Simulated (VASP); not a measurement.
A 63-atom supercell of InP (zinc blende) holds P vacancy in charge state -2. It is relaxed twice, with the total moment held at 1 and at 3 μB. Level of theory: PBE GGA, VASP's PBE PAW potentials (set 64) (plane waves; VASP 6.6.1). Run with PREC = Normal, LREAL = Auto, ISYM = 0, NELECT = 253.0, EDIFF = 1E-5, 400 eV cut-off, 1×1×1 Γ-centred mesh, Gaussian smearing of 0.050 eV, potentials In P.

The cell is charged, with a uniform compensating background. The supercell is sampled at Γ alone, which is coarse: total energies, pressure and levels can be off, energies of defects by several tenths of an eV.

### Question
Which spin state lies lower, and by how much?

### Answer
The state with 1 μB lies lower, by 0.44 eV.

The cell is a supercell with a defect, built from InP (zinc blende).
